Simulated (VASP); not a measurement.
The input files of a VASP run:

**INCAR**
```
SYSTEM = DyIn
PREC = Accurate
ENCUT = 400
EDIFF = 1E-6
NELM = 25
ALGO = VeryFast
LREAL = .FALSE.
LASPH = .TRUE.
ISMEAR = 1
SIGMA = 0.1
GGA = PE
LMAXMIX = 6
LWAVE = .FALSE.
LCHARG = .FALSE.
ISIF = 2
HFSCREEN = 0.2
AEXX = 0.25
LHFCALC = .TRUE.
PRECFOCK = Fast
ISYM = 3
```

KPOINTS:
```
Automatic mesh
0
Gamma
2 2 2
0 0 0
```

POSCAR:
```
DyIn
1
    3.7428500000     0.0000000000     0.0000000000
    0.0000000000     3.7428500000     0.0000000000
    0.0000000000     0.0000000000     3.7428500000
Dy In
1 1
Direct
  0.0000000000   0.0000000000   0.0000000000
  0.5000000000   0.5000000000   0.5000000000
```

POTCAR, in this order: Dy_3 In_d (PBE.64 set). Program: vasp_std.

Output of the run:

File standard output:
```
 POSCAR found type information on POSCAR DyIn
 POSCAR found :  2 types and       2 ions
 Reading from existing POTCAR
 Reading from existing POTCAR
 LDA part: xc-table for (Slater+PW92), standard interpolation
 POSCAR, INCAR and KPOINTS ok, starting setup
 WAVECAR not read
 entering main loop
       N       E                     dE             d eps       ncg     rms          rms(c)
RMM:   1    -0.260931360751E+04   -0.26093E+04   -0.86504E+03    60   0.137E+03
RMM:   2    -0.272153510563E+04   -0.11222E+03   -0.21422E+03    60   0.355E+02
RMM:   3    -0.269586884390E+04    0.25666E+02   -0.30819E+02    60   0.186E+02
RMM:   4    -0.270053676981E+04   -0.46679E+01   -0.57268E+01    60   0.900E+01
RMM:   5    -0.270182873870E+04   -0.12920E+01   -0.29808E+01    60   0.585E+01
RMM:   6    -0.270211891665E+04   -0.29018E+00   -0.38482E+01    60   0.420E+01
RMM:   7    -0.270203023008E+04    0.88687E-01   -0.14152E+01    60   0.306E+01
RMM:   8    -0.270216156299E+04   -0.13133E+00   -0.11301E+01    60   0.228E+01
RMM:   9    -0.270156943941E+04    0.59212E+00   -0.10204E+01   175   0.242E+01
RMM:  10    -0.270155601031E+04    0.13429E-01   -0.43377E-01   176   0.700E+00
RMM:  11    -0.270155831233E+04   -0.23020E-02   -0.23897E-01   179   0.485E+00
RMM:  12    -0.270155660271E+04    0.17096E-02   -0.17535E-01   185   0.426E+00    0.279E+01
RMM:  13     0.817499417877E+02    0.27833E+04   -0.30837E+01   240   0.737E+01    0.152E+01
RMM:  14     0.806657664770E+02   -0.10842E+01   -0.18044E+00   190   0.145E+01    0.868E+00
RMM:  15     0.811902839765E+02    0.52452E+00   -0.43258E-01   165   0.806E+00    0.504E+00
RMM:  16     0.813383730309E+02    0.14809E+00   -0.30260E-01   171   0.568E+00    0.301E+00
RMM:  17     0.813996897203E+02    0.61317E-01   -0.25994E-01   175   0.533E+00    0.176E+00
RMM:  18     0.814138047302E+02    0.14115E-01   -0.26087E-01   199   0.529E+00    0.104E+00
RMM:  19     0.814158000231E+02    0.19953E-02   -0.26484E-01   203   0.511E+00    0.634E-01
RMM:  20     0.814173629622E+02    0.15629E-02   -0.25656E-01   208   0.512E+00    0.550E-01
RMM:  21     0.814187884795E+02    0.14255E-02   -0.25867E-01   213   0.511E+00    0.154E-01
RMM:  22     0.814177514000E+02   -0.10371E-02   -0.26933E-01   208   0.502E+00    0.206E-01
RMM:  23     0.814182311298E+02    0.47973E-03   -0.25899E-01   210   0.511E+00    0.830E-02
RMM:  24     0.814181279324E+02   -0.10320E-03   -0.26880E-01   209   0.502E+00    0.124E-01
RMM:  25     0.814181641039E+02    0.36171E-04   -0.26503E-01   204   0.504E+00

 -----------------------------------------------------------------------------
|                                                                             |
|           W    W    AA    RRRRR   N    N  II  N    N   GGGG   !!!           |
|           W    W   A  A   R    R  NN   N  II  NN   N  G    G  !!!           |
|           W    W  A    A  R    R  N N  N  II  N N  N  G       !!!           |
|           W WW W  AAAAAA  RRRRR   N  N N  II  N  N N  G  GGG   !            |
|           WW  WW  A    A  R   R   N   NN  II  N   NN  G    G                |
|           W    W  A    A  R    R  N    N  II  N    N   GGGG   !!!           |
|                                                                             |
|     The electronic self-consistency was not achieved in the given           |
|     number of steps (NELM). The forces and other quantities evaluated       |
|     might not be reliable so examine the results carefully. If you find     |
|     spurious results, we suggest increasing NELM, if you were close to      |
|     convergence or switching to a different ALGO or adjusting the           |
|     density mixing parameters otherwise.                                    |
|                                                                             |
 -----------------------------------------------------------------------------

   1 F= 0.81418164E+02 E0= 0.81420299E+02  d E =-.640570E-02
```

OUTCAR:
```
------------------------ aborting loop EDIFF was not reached (unconverged)  ----------------------------
  FORCE on cell =-STRESS in cart. coord.  units (eV):
  Direction    XX          YY          ZZ          XY          YZ          ZX
  --------------------------------------------------------------------------------------
  Total     -120.2058804   -120.2058804   -120.2058804     -0.0000000      0.0000000      0.0000000
  in kB    -3673.0685076  -3673.0685076  -3673.0685076     -0.0000000      0.0000000      0.0000000
  external PRESSURE =   -3673.0685076 kB  Pullay stress =       0.0000000 kB
  volume of cell :       52.43
      direct lattice vectors                 reciprocal lattice vectors
     3.742850000  0.000000000  0.000000000     0.267176082  0.000000000  0.000000000
     0.000000000  3.742850000  0.000000000     0.000000000  0.267176082  0.000000000
     0.000000000  0.000000000  3.742850000     0.000000000  0.000000000  0.267176082
 POSITION                                       TOTAL-FORCE (eV/Angst)
 -----------------------------------------------------------------------------------
      0.00000      0.00000      0.00000         0.000000      0.000000      0.000000
      1.87142      1.87142      1.87142         0.000000      0.000000      0.000000
 -----------------------------------------------------------------------------------
    total drift:                               -0.001104      0.005988      0.003895
  FREE ENERGIE OF THE ION-ELECTRON SYSTEM (eV)
  ---------------------------------------------------
  free  energy   TOTEN  =        81.4181641039 eV

  energy  without entropy=       81.4245698016  energy(sigma->0) =       81.42029934

  exchange ACFDT corr.  =        -0.03763556  see jH, gK, PRB 81, 115126
```
(Selected blocks of OUTCAR.)

Task: From input and log, find the fault in this run and mend it.

Result: The cause: a hybrid functional was run with ALGO = VeryFast. Convergence was not reached. Against the sound run, the energy per atom (σ→0) rises by 45.636 eV/atom; the pressure drops by 369.74 GPa. To mend it, set ALGO = Normal and raise NELM to 100: the mended run takes 50 electronic steps, more than the 25 allowed here.

The mended run (HSE06 screened hybrid, plane waves, VASP's PBE PAW potentials (set 64)) converges, and its OSZICAR ends with
```
   1 F= -.98518586E+01 E0= -.98523019E+01  d E =0.132997E-02
```

The structure comes from a computed database's DyIn entry (Pm-3m); how it stands against other phases isn't given here. The cell was not relaxed at this level, and the 2×2×2 mesh is coarse for a metal, so the mended energy isn't converged with k-points. The 4f electrons are frozen in the core of the lanthanide potential, so 4f levels and their magnetism are missing.
